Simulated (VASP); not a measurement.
All values below come from PBE GGA, VASP's PBE PAW potentials (set 64) (plane waves; VASP).

Input for VASP

**KPOINTS**
```
Automatic mesh
0
Gamma
1 1 1
0 0 0
```

POSCAR:
```
Ga32As33
1.0
 11.5222104216   0.0000000000   0.0000000000
  0.0000000000  11.5222104216   0.0000000000
  0.0000000000   0.0000000000  11.5222104216
Ga As
32 33
Cart
  5.7611052108   0.0000000000   0.0000000000
  8.6416578162   2.8805526054   0.0000000000
  8.6416578162   0.0000000000   2.8805526054
  0.0000000000   0.0000000000   0.0000000000
  2.8805526054   2.8805526054   0.0000000000
  5.7611052108   5.7611052108   0.0000000000
  8.6416578162   8.6416578162   0.0000000000
  2.8805526054   0.0000000000   2.8805526054
  5.7363324584   2.8366414615   2.9241065608
  8.6416578162   5.7611052108   2.8805526054
  5.7611052108   0.0000000000   5.7611052108
  8.6416578162   2.8805526054   5.7611052108
  8.6416578162   0.0000000000   8.6416578162
  0.0000000000   5.7611052108   0.0000000000
  2.8805526054   8.6416578162   0.0000000000
  0.0000000000   2.8805526054   2.8805526054
  2.8488665267   5.7839767985   2.8925357042
  5.7611052108   8.6416578162   2.8805526054
  0.0000000000   0.0000000000   5.7611052108
  2.9210416528   2.8724179248   5.7664169498
  5.7556897719   5.7330140618   5.8004305150
  8.6416578162   8.6416578162   5.7611052108
  2.8805526054   0.0000000000   8.6416578162
  5.7611052108   2.8805526054   8.6416578162
  8.6416578162   5.7611052108   8.6416578162
  0.0000000000   8.6416578162   2.8805526054
  0.0000000000   5.7611052108   5.7611052108
  2.8805526054   8.6416578162   5.7611052108
  0.0000000000   2.8805526054   8.6416578162
  2.8805526054   5.7611052108   8.6416578162
  5.7611052108   8.6416578162   8.6416578162
  0.0000000000   8.6416578162   8.6416578162
  7.2013815135   1.4402763027   1.4402763027
 10.0819341189   4.3208289081   1.4402763027
 10.0819341189   1.4402763027   4.3208289081
  1.4402763027   1.4402763027   1.4402763027
  4.3093758309   4.3040525697   1.4416244013
  7.2013815135   7.2013815135   1.4402763027
 10.0819341189  10.0819341189   1.4402763027
  4.2775860524   1.3925513071   4.2853865888
  7.2061401864   4.3684732482   4.3613409999
 10.0819341189   7.2013815135   4.3208289081
  7.2013815135   1.4402763027   7.2013815135
 10.0819341189   4.3208289081   7.2013815135
 10.0819341189   1.4402763027  10.0819341189
  1.4402763027   7.2013815135   1.4402763027
  4.3208289081  10.0819341189   1.4402763027
  1.4522709237   4.2969087993   4.3386537676
  4.3316136971   7.2208425269   4.3249423372
  7.2013815135  10.0819341189   4.3208289081
  1.4402763027   1.4402763027   7.2013815135
  4.3332037621   4.3685884703   7.2182615518
  7.2013815135   7.2013815135   7.2013815135
 10.0819341189  10.0819341189   7.2013815135
  4.3208289081   1.4402763027  10.0819341189
  7.2013815135   4.3208289081  10.0819341189
 10.0819341189   7.2013815135  10.0819341189
  1.4402763027  10.0819341189   4.3208289081
  1.4402763027   7.2013815135   7.2013815135
  4.3208289081  10.0819341189   7.2013815135
  1.4402763027   4.3208289081  10.0819341189
  4.3208289081   7.2013815135  10.0819341189
  7.2013815135  10.0819341189  10.0819341189
  1.4402763027  10.0819341189  10.0819341189
  4.3333189842   4.3490928903   4.3252880035
```

### INCAR
```
! general
SYSTEM =Ga32As33
PREC   =Normal
ENCUT  =400
LREAL  =Auto
LASPH  =T
ISYM   =0
NELECT =262.0

! electronic loop
EDIFF  =1E-5
NELM   =100
NELMIN =4
ALGO   =Fast
LMAXMIX=4

! smearing
ISMEAR =0
SIGMA  =0.05

! functional
GGA    =PE

! ions
IBRION =2
NSW    =60
ISIF   =2
EDIFFG =-0.03

! output
LWAVE  =T
LCHARG =F
```

POTCAR, in this order: Ga As (PBE.64 set). Program: vasp_gam.

Output of the run:

### OUTCAR
```
 ion  position               nearest neighbor table
   1  0.500  0.000  0.000-  33 2.49  47 2.49  55 2.49  63 2.49
   2  0.750  0.250  0.000-  33 2.49  34 2.49  45 2.49  56 2.49
   3  0.750  0.000  0.250-  33 2.49  35 2.49  39 2.49  50 2.49
   4  0.000  0.000  0.000-  36 2.49  39 2.49  45 2.49  64 2.49
   5  0.250  0.250  0.000-  37 2.48  36 2.49  55 2.49  61 2.49
   6  0.500  0.500  0.000-  38 2.49  56 2.49  62 2.49  37 2.51
   7  0.750  0.750  0.000-  38 2.49  39 2.49  57 2.49  63 2.49
   8  0.250  0.000  0.250-  40 2.42  36 2.49  47 2.49  58 2.49
   9  0.498  0.246  0.254-  40 2.46  65 2.49  33 2.51  37 2.53  41 2.56
  10  0.750  0.500  0.250-  41 2.49  38 2.49  34 2.49  42 2.49
  11  0.500  0.000  0.500-  43 2.49  50 2.49  60 2.49  40 2.51
  12  0.750  0.250  0.500-  35 2.49  43 2.49  44 2.49  41 2.50
  13  0.750  0.000  0.750-  43 2.49  45 2.49  54 2.49  63 2.49
  14  0.000  0.500  0.000-  34 2.49  46 2.49  57 2.49  61 2.49
  15  0.250  0.750  0.000-  46 2.49  47 2.49  62 2.49  64 2.49
  16  0.000  0.250  0.250-  34 2.49  35 2.49  36 2.49  48 2.50
  17  0.247  0.502  0.251-  46 2.47  48 2.50  49 2.51  65 2.51  37 2.54
  18  0.500  0.750  0.250-  49 2.48  47 2.49  38 2.49  50 2.49
  19  0.000  0.000  0.500-  35 2.49  51 2.49  54 2.49  58 2.49
  20  0.254  0.249  0.500-  40 2.49  48 2.49  65 2.50  51 2.51  52 2.52
  21  0.500  0.498  0.503-  52 2.43  41 2.46  65 2.47  53 2.49  49 2.53
  22  0.750  0.750  0.500-  42 2.49  50 2.49  53 2.49  54 2.49
  23  0.250  0.000  0.750-  51 2.49  55 2.49  60 2.49  64 2.49
  24  0.500  0.250  0.750-  43 2.49  55 2.49  56 2.49  52 2.51
  25  0.750  0.500  0.750-  44 2.49  53 2.49  56 2.49  57 2.49
  26  0.000  0.750  0.250-  39 2.49  42 2.49  46 2.49  58 2.49
  27  0.000  0.500  0.500-  42 2.49  44 2.49  59 2.49  48 2.51
  28  0.250  0.750  0.500-  49 2.49  58 2.49  59 2.49  60 2.49
  29  0.000  0.250  0.750-  44 2.49  45 2.49  51 2.49  61 2.49
  30  0.250  0.500  0.750-  52 2.46  59 2.49  61 2.49  62 2.49
  31  0.500  0.750  0.750-  53 2.49  60 2.49  62 2.49  63 2.49
  32  0.000  0.750  0.750-  54 2.49  57 2.49  59 2.49  64 2.49
  33  0.625  0.125  0.125-   1 2.49   2 2.49   3 2.49   9 2.51
  34  0.875  0.375  0.125-   2 2.49  10 2.49  14 2.49  16 2.49
  35  0.875  0.125  0.375-   3 2.49  12 2.49  16 2.49  19 2.49
  36  0.125  0.125  0.125-   4 2.49   5 2.49   8 2.49  16 2.49
  37  0.374  0.374  0.125-   5 2.48   6 2.51   9 2.53  17 2.54  65 2.88
  38  0.625  0.625  0.125-   6 2.49   7 2.49  10 2.49  18 2.49
  39  0.875  0.875  0.125-   3 2.49   4 2.49   7 2.49  26 2.49
...
```

OSZICAR:
```
...
       N       E                     dE             d eps       ncg     rms          rms(c)
DAV:   1    -0.257902546493E+03   -0.12586E-01   -0.10063E-01   368   0.584E-01    0.107E-01
RMM:   2    -0.257903042081E+03   -0.49559E-03   -0.59783E-03   328   0.140E-01    0.346E-02
RMM:   3    -0.257903137200E+03   -0.95119E-04   -0.96455E-04   345   0.563E-02    0.223E-02
RMM:   4    -0.257903141834E+03   -0.46339E-05   -0.13359E-04   329   0.217E-02    0.910E-03
RMM:   5    -0.257903144247E+03   -0.24132E-05   -0.29551E-05   225   0.102E-02
  20 F= -.25790314E+03 E0= -.25790303E+03  d E =-.131806E-01
       N       E                     dE             d eps       ncg     rms          rms(c)
DAV:   1    -0.257923710129E+03   -0.20568E-01   -0.90620E-01   336   0.175E+00    0.321E-01
RMM:   2    -0.257928187205E+03   -0.44771E-02   -0.53996E-02   328   0.419E-01    0.105E-01
RMM:   3    -0.257929049530E+03   -0.86232E-03   -0.87114E-03   344   0.169E-01    0.685E-02
RMM:   4    -0.257929095054E+03   -0.45523E-04   -0.12186E-03   334   0.651E-02    0.281E-02
RMM:   5    -0.257929117919E+03   -0.22865E-04   -0.27460E-04   339   0.305E-02    0.101E-02
RMM:   6    -0.257929122319E+03   -0.44004E-05   -0.56083E-05   243   0.132E-02
  21 F= -.25792912E+03 E0= -.25792908E+03  d E =-.391587E-01
       N       E                     dE             d eps       ncg     rms          rms(c)
DAV:   1    -0.257897381579E+03    0.31736E-01   -0.36193E+00   332   0.350E+00    0.644E-01
RMM:   2    -0.257915252976E+03   -0.17871E-01   -0.21506E-01   328   0.836E-01    0.208E-01
RMM:   3    -0.257918681524E+03   -0.34285E-02   -0.34656E-02   343   0.336E-01    0.140E-01
RMM:   4    -0.257918850186E+03   -0.16866E-03   -0.47519E-03   331   0.130E-01    0.569E-02
RMM:   5    -0.257918952108E+03   -0.10192E-03   -0.11872E-03   344   0.621E-02    0.203E-02
RMM:   6    -0.257918969830E+03   -0.17722E-04   -0.23856E-04   345   0.266E-02    0.104E-02
RMM:   7    -0.257918974191E+03   -0.43603E-05   -0.44157E-05   236   0.121E-02
  22 F= -.25791897E+03 E0= -.25791897E+03  d E =-.290105E-01
       N       E                     dE             d eps       ncg     rms          rms(c)
DAV:   1    -0.257926621034E+03   -0.76512E-02   -0.13775E+00   336   0.216E+00    0.393E-01
RMM:   2    -0.257933352993E+03   -0.67320E-02   -0.81337E-02   328   0.514E-01    0.128E-01
RMM:   3    -0.257934636476E+03   -0.12835E-02   -0.13068E-02   345   0.206E-01    0.797E-02
RMM:   4    -0.257934690614E+03   -0.54139E-04   -0.17531E-03   329   0.795E-02    0.313E-02
RMM:   5    -0.257934730131E+03   -0.39516E-04   -0.44303E-04   347   0.375E-02    0.132E-02
RMM:   6    -0.257934736040E+03   -0.59092E-05   -0.79566E-05   259   0.157E-02
  23 F= -.25793474E+03 E0= -.25793471E+03  d E =-.447724E-01
       N       E                     dE             d eps       ncg     rms          rms(c)
DAV:   1    -0.257945639315E+03   -0.10909E-01   -0.16255E-01   336   0.754E-01    0.131E-01
RMM:   2    -0.257946373642E+03   -0.73433E-03   -0.94611E-03   328   0.176E-01    0.445E-02
RMM:   3    -0.257946534414E+03   -0.16077E-03   -0.17069E-03   348   0.728E-02    0.292E-02
RMM:   4    -0.257946540451E+03   -0.60374E-05   -0.21550E-04   333   0.276E-02    0.128E-02
RMM:   5    -0.257946544445E+03   -0.39938E-05   -0.51943E-05   255   0.134E-02
  24 F= -.25794654E+03 E0= -.25794652E+03  d E =-.118084E-01
       N       E                     dE             d eps       ncg     rms          rms(c)
DAV:   1    -0.257953651483E+03   -0.71110E-02   -0.11935E+00   328   0.204E+00    0.355E-01
RMM:   2    -0.257959131268E+03   -0.54798E-02   -0.70075E-02   328   0.480E-01    0.120E-01
RMM:   3    -0.257960346902E+03   -0.12156E-02   -0.12746E-02   349   0.199E-01    0.805E-02
RMM:   4    -0.257960392736E+03   -0.45834E-04   -0.16025E-03   333   0.753E-02    0.360E-02
RMM:   5    -0.257960422736E+03   -0.30001E-04   -0.39898E-04   335   0.369E-02    0.126E-02
RMM:   6    -0.257960429410E+03   -0.66732E-05   -0.94180E-05   283   0.167E-02
  25 F= -.25796043E+03 E0= -.25796041E+03  d E =-.256934E-01
       N       E                     dE             d eps       ncg     rms          rms(c)
DAV:   1    -0.257968130033E+03   -0.77073E-02   -0.25843E-01   352   0.938E-01    0.166E-01
RMM:   2    -0.257969318834E+03   -0.11888E-02   -0.14479E-02   328   0.218E-01    0.565E-02
RMM:   3    -0.257969571315E+03   -0.25248E-03   -0.25488E-03   347   0.907E-02    0.357E-02
RMM:   4    -0.257969577233E+03   -0.59174E-05   -0.32683E-04   330   0.349E-02    0.144E-02
RMM:   5    -0.257969584388E+03   -0.71557E-05   -0.81261E-05   281   0.166E-02
  26 F= -.25796958E+03 E0= -.25796957E+03  d E =-.915498E-02
       N       E                     dE             d eps       ncg     rms          rms(c)
DAV:   1    -0.257966256753E+03    0.33205E-02   -0.16854E+00   328   0.239E+00    0.424E-01
RMM:   2    -0.257973968201E+03   -0.77114E-02   -0.94098E-02   328   0.555E-01    0.145E-01
RMM:   3    -0.257975605855E+03   -0.16377E-02   -0.16533E-02   346   0.231E-01    0.919E-02
RMM:   4    -0.257975647515E+03   -0.41660E-04   -0.21432E-03   331   0.893E-02    0.373E-02
RMM:   5    -0.257975689984E+03   -0.42469E-04   -0.51144E-04   339   0.421E-02    0.149E-02
RMM:   6    -0.257975697085E+03   -0.71015E-05   -0.11683E-04   305   0.188E-02    0.742E-03
RMM:   7    -0.257975699361E+03   -0.22753E-05   -0.20046E-05   211   0.839E-03
  27 F= -.25797570E+03 E0= -.25797569E+03  d E =-.152700E-01
       N       E                     dE             d eps       ncg     rms          rms(c)
DAV:   1    -0.257976045047E+03   -0.34796E-03   -0.12294E-01   336   0.648E-01    0.115E-01
RMM:   2    -0.257976596603E+03   -0.55156E-03   -0.68036E-03   328   0.149E-01    0.389E-02
RMM:   3    -0.257976711854E+03   -0.11525E-03   -0.11839E-03   346   0.618E-02    0.243E-02
RMM:   4    -0.257976713270E+03   -0.14161E-05   -0.15033E-04   330   0.238E-02    0.985E-03
RMM:   5    -0.257976715875E+03   -0.26049E-05   -0.37279E-05   232   0.113E-02
  28 F= -.25797672E+03 E0= -.25797671E+03  d E =-.162865E-01
       N       E                     dE             d eps       ncg     rms          rms(c)
DAV:   1    -0.257979334133E+03   -0.26209E-02   -0.19355E-01   336   0.818E-01    0.138E-01
RMM:   2    -0.257980201095E+03   -0.86696E-03   -0.10998E-02   328   0.189E-01    0.465E-02
RMM:   3    -0.257980402747E+03   -0.20165E-03   -0.20272E-03   350   0.784E-02    0.315E-02
RMM:   4    -0.257980407998E+03   -0.52512E-05   -0.23399E-04   330   0.296E-02    0.128E-02
RMM:   5    -0.257980412681E+03   -0.46834E-05   -0.59918E-05   261   0.145E-02
  29 F= -.25798041E+03 E0= -.25798041E+03  d E =-.369681E-02
       N       E                     dE             d eps       ncg     rms          rms(c)
DAV:   1    -0.257980681717E+03   -0.27372E-03   -0.66765E-02   352   0.481E-01    0.812E-02
RMM:   2    -0.257980995922E+03   -0.31421E-03   -0.39211E-03   328   0.113E-01    0.278E-02
RMM:   3    -0.257981071462E+03   -0.75539E-04   -0.73886E-04   351   0.473E-02    0.195E-02
RMM:   4    -0.257981074088E+03   -0.26265E-05   -0.86774E-05   293   0.180E-02
  30 F= -.25798107E+03 E0= -.25798107E+03  d E =-.435821E-02
       N       E                     dE             d eps       ncg     rms          rms(c)
DAV:   1    -0.257982428674E+03   -0.13572E-02   -0.80987E-02   344   0.530E-01    0.933E-02
RMM:   2    -0.257982827438E+03   -0.39876E-03   -0.47830E-03   328   0.126E-01    0.311E-02
RMM:   3    -0.257982910694E+03   -0.83256E-04   -0.82256E-04   346   0.517E-02    0.203E-02
RMM:   4    -0.257982915334E+03   -0.46401E-05   -0.10891E-04   320   0.198E-02    0.842E-03
RMM:   5    -0.257982917472E+03   -0.21376E-05   -0.23992E-05   215   0.940E-03
  31 F= -.25798292E+03 E0= -.25798291E+03  d E =-.184338E-02
```

OUTCAR:
```
------------------------ aborting loop because EDIFF is reached ----------------------------------------
  FORCE on cell =-STRESS in cart. coord.  units (eV):
  Direction    XX          YY          ZZ          XY          YZ          ZX
  --------------------------------------------------------------------------------------
  Total       29.1110342     41.5901048     29.0436140      0.0242912      0.0961770      0.0224658
  in kB       30.4902377     43.5605336     30.4196233      0.0254420      0.1007336      0.0235302
  external PRESSURE =      34.8234649 kB  Pullay stress =       0.0000000 kB
  volume of cell :     1529.70
      direct lattice vectors                 reciprocal lattice vectors
    11.522210422  0.000000000  0.000000000     0.086788903  0.000000000  0.000000000
     0.000000000 11.522210422  0.000000000     0.000000000  0.086788903  0.000000000
     0.000000000  0.000000000 11.522210422     0.000000000  0.000000000  0.086788903
  FREE ENERGIE OF THE ION-ELECTRON SYSTEM (eV)
  ---------------------------------------------------
  free  energy   TOTEN  =      -257.9829174717 eV

  energy  without entropy=     -257.9829075079  energy(sigma->0) =     -257.98291249

 reached required accuracy - stopping structural energy minimisation
```
(Selected blocks of OUTCAR.)

### CONTCAR
```
Ga32As33
   1.00000000000000
    11.5222104216000005    0.0000000000000000    0.0000000000000000
     0.0000000000000000   11.5222104216000005    0.0000000000000000
     0.0000000000000000    0.0000000000000000   11.5222104216000005
  Ga              As
    32    33
Direct
     0.4989527389585902    0.0013675753231264    0.9952207550385820
     0.7529051772969166    0.2492873298311257    0.9976766691416791
     0.7552930252879269    0.0015217758113201    0.2510764297331991
     0.0002287178752250    0.9981571974668334    0.0004166985731209
     0.2470418372877215    0.2498199457409181    0.0033116062598681
     0.5030128187251240    0.5001829017179493    0.0030990114499767
     0.7498558018967459    0.7518626706132602    0.0004458374511953
     0.2459397492156637    0.9888322507049259    0.2465793450671045
     0.5019546257710478    0.2293280888622752    0.2473738836324722
     0.7462101516900971    0.4999951818994138    0.2477188454786809
     0.5038480704662265    0.9890928516953864    0.5038100239142160
     0.7463819982564113    0.2500234551350364    0.5028846419852296
     0.7500345293531296    0.9980799367176786    0.7505277769420067
     0.9972832331827096    0.5006516263541910    0.9978096132526622
     0.2510022077899251    0.7485373878895846    0.9953102041744689
     0.0035137307049970    0.2501347881968208    0.2476441278599664
     0.2481378300369717    0.5206151100697398    0.2478794761379106
     0.5038102173591645    0.7611562720680097    0.2468103130539661
     0.9944899984522287    0.0016348338945068    0.4994405695861900
     0.2477658116338154    0.2296067104435912    0.5020709124787781
     0.5016905171484030    0.5206819981319488    0.5026616572652007
     0.7552209064170610    0.7482240046544857    0.4994643169105387
     0.2508680821898833    0.0015746753958907    0.7550571532752407
     0.5029757694752515    0.2497401648913017    0.7469615101176421
     0.7527526756771985    0.5007032668722783    0.7527487848042961
     0.9947296926279143    0.7483748760704194    0.2509372921624646
     0.0035235732694936    0.4997508028341157    0.5027049138790626
     0.2457588341154177    0.7612218008419094    0.5040959115610693
     0.9973951271818787    0.2493071470065497    0.7525330492528124
     0.2471152979707916    0.5001823646839215    0.7468368055602350
     0.4989504596323021    0.7485980617265200    0.7550000827288589
     0.0000486914704388    0.7519254910575917    0.7506990310319440
     0.6305976174924477    0.1190583212053537    0.1196670877914483
     0.8749481396807375    0.3750103051609104    0.1254609464024432
     0.8748899938066275    0.1328381392304062    0.3751253513468136
     0.1252303448133645    0.1218357223363489    0.1256320431854436
     0.3749716819437937    0.3750818880773445    0.1308702191815413
     0.6245117234769060    0.6283180488828357    0.1256917702989953
     0.8750301917904983    0.8750205274418538    0.1250758551429235
     0.3749889458735571    0.1023608248410758    0.3749364831463255
     0.6183475152001370    0.3748395611234037    0.3751402971817804
     0.8749769001495283    0.6172095717465145    0.3751963413420302
     0.6248962867776534    0.1217331973998433    0.6249677388905461
     0.8749437546507488    0.3750407878619834    0.6249291848040650
     0.8752682777194153    0.1220504288077613    0.8752231678082335
     0.1196794776853437    0.6307014764208719    0.1199391691492193
     0.3749881421802923    0.8749749683655151    0.1175281941237073
     0.1312023118458397    0.3751359088594145    0.3748416685136275
     0.3747627390588458    0.6478081058278088    0.3755306934139697
     0.6333514954108763    0.8750139954799068    0.3753886093601522
     0.1196230512200896    0.1193283812624431    0.6302809060569777
     0.3748448777854703    0.3746918837077911    0.6191649083246141
     0.6302504142539900    0.6305483320904954    0.6305869623602159
     0.8749187230968360    0.8748743852107025    0.6255011635746132
     0.3749983019080665    0.1324705984621638    0.8751930333881855
     0.6252492638610101    0.3748920807017761    0.8750968989235779
     0.8749120149498733    0.6278832098418720    0.8754172371506921
     0.1165271321744992    0.8750322438799515    0.3753214526889599
     0.1249765689386806    0.6281249133651561    0.6249369593587673
     0.3749317554004440    0.8751032112133680    0.6329243485069842
     0.1248741786627875    0.3750477837778041    0.8751171344831856
     0.3749055275262317    0.6175468597384893    0.8750915336586467
     0.6248731240819266    0.8749029881964170    0.8751917883094348
     0.1251534949339238    0.8751469850208753    0.8752673416497213
     0.3756291332328935    0.3749798198589156    0.3749632607215366
```

The cell is charged, with a uniform compensating background. The supercell is sampled at Γ alone, which is coarse: total energies, pressure and levels can be off, energies of defects by several tenths of an eV.

The cell is a supercell with a defect, built from GaAs (zinc blende): As_i, charge -1. The extra As starts and ends near the tetrahedral site between four Ga atoms. This is a local relaxation that tries no other site, and a split interstitial (two As sharing one As site) may lie lower. The run is not spin-polarised, so no state with unpaired spins was tried. PBE makes the band gap of GaAs far too small, so the added electrons probably sit at least partly in the conduction band rather than on the interstitial: the charge is that of the cell, and the run doesn't show that As_i binds them.
